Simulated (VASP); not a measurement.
Computed with LDA (Ceperley-Alder, Perdew-Zunger), VASP's LDA PAW potentials (set 64) (plane waves; VASP).

VASP input:

### INCAR
```
# general
SYSTEM =SnS
PREC   =Accurate
ENCUT  =300
LREAL  =.FALSE.
LASPH  =.TRUE.

# electronic loop
EDIFF  =1E-6
NELM   =100
ALGO   =Normal
LMAXMIX=4

# smearing
ISMEAR =-1
SIGMA  =0.05

# ions
ISIF   =2

# output
LWAVE  =.FALSE.
LCHARG =.FALSE.
```

### POSCAR
```
SnS
1
   11.5708750000     0.0000000000     0.0000000000
    0.0000000000     4.0189830000     0.0000000000
    0.0000000000     0.0000000000     4.6039750000
Sn S
4 4
Direct
  0.6216300000   0.2500000000   0.3695400000
  0.3783700000   0.7500000000   0.6304600000
  0.8783700000   0.7500000000   0.8695400000
  0.1216300000   0.2500000000   0.1304600000
  0.3475000000   0.2500000000   0.0106000000
  0.6525000000   0.7500000000   0.9894000000
  0.1525000000   0.7500000000   0.5106000000
  0.8475000000   0.2500000000   0.4894000000
```

File KPOINTS:
```
Automatic mesh
0
Gamma
2 4 4
0 0 0
```

POTCAR, in this order: Sn_d S (LDA.64 set). Program: vasp_std.

The resulting files:

File OSZICAR:
```
       N       E                     dE             d eps       ncg     rms          rms(c)
DAV:   1     0.726796242987E+03    0.72680E+03   -0.27801E+04  1800   0.156E+03
DAV:   2     0.768266161831E+02   -0.64997E+03   -0.63229E+03  1800   0.467E+02
DAV:   3    -0.346224893526E+02   -0.11145E+03   -0.10685E+03  2120   0.178E+02
DAV:   4    -0.411718351208E+02   -0.65493E+01   -0.64737E+01  2024   0.454E+01
DAV:   5    -0.414310938011E+02   -0.25926E+00   -0.25901E+00  2128   0.876E+00    0.105E+01
DAV:   6    -0.400107982293E+02    0.14203E+01   -0.34264E+00  2416   0.808E+00    0.705E+00
DAV:   7    -0.399880845085E+02    0.22714E-01   -0.80296E-01  2176   0.284E+00    0.272E+00
DAV:   8    -0.399728336577E+02    0.15251E-01   -0.77157E-02  2352   0.163E+00    0.381E-01
DAV:   9    -0.399716791864E+02    0.11545E-02   -0.10928E-02  2216   0.611E-01    0.153E-01
DAV:  10    -0.399716641887E+02    0.14998E-04   -0.84792E-04  2168   0.144E-01    0.848E-02
DAV:  11    -0.399716928161E+02   -0.28627E-04   -0.24521E-04  2456   0.642E-02    0.253E-02
DAV:  12    -0.399716788381E+02    0.13978E-04   -0.72737E-05  2264   0.358E-02    0.100E-02
DAV:  13    -0.399716787314E+02    0.10672E-06   -0.70535E-06  1704   0.142E-02
   1 F= -.39971679E+02 E0= -.39971679E+02  d E =-.432593E-06
```

**OUTCAR**
```
------------------------ aborting loop because EDIFF is reached ----------------------------------------
  FORCE on cell =-STRESS in cart. coord.  units (eV):
  Direction    XX          YY          ZZ          XY          YZ          ZX
  --------------------------------------------------------------------------------------
  Total       -7.0258706     -7.0219750     -7.7622998      0.0000000      0.0000000      0.0000000
  in kB      -52.5769516    -52.5477994    -58.0878991      0.0000000      0.0000000      0.0000000
  external PRESSURE =     -54.4042167 kB  Pullay stress =       0.0000000 kB
  volume of cell :      214.10
      direct lattice vectors                 reciprocal lattice vectors
    11.570875000  0.000000000  0.000000000     0.086423888  0.000000000  0.000000000
     0.000000000  4.018983000  0.000000000     0.000000000  0.248819166  0.000000000
     0.000000000  0.000000000  4.603975000     0.000000000  0.000000000  0.217203612
  FREE ENERGIE OF THE ION-ELECTRON SYSTEM (eV)
  ---------------------------------------------------
  free  energy   TOTEN  =       -39.9716787314 eV

  energy  without entropy=      -39.9716782988  energy(sigma->0) =      -39.97167852
```
(Selected blocks of OUTCAR.)

At this cut-off the stress carries a Pulay error, which pulls relaxed volumes low.

The structure comes from a computed database's SnS entry; how it stands against other phases isn't given here. The cell was not relaxed at this level.
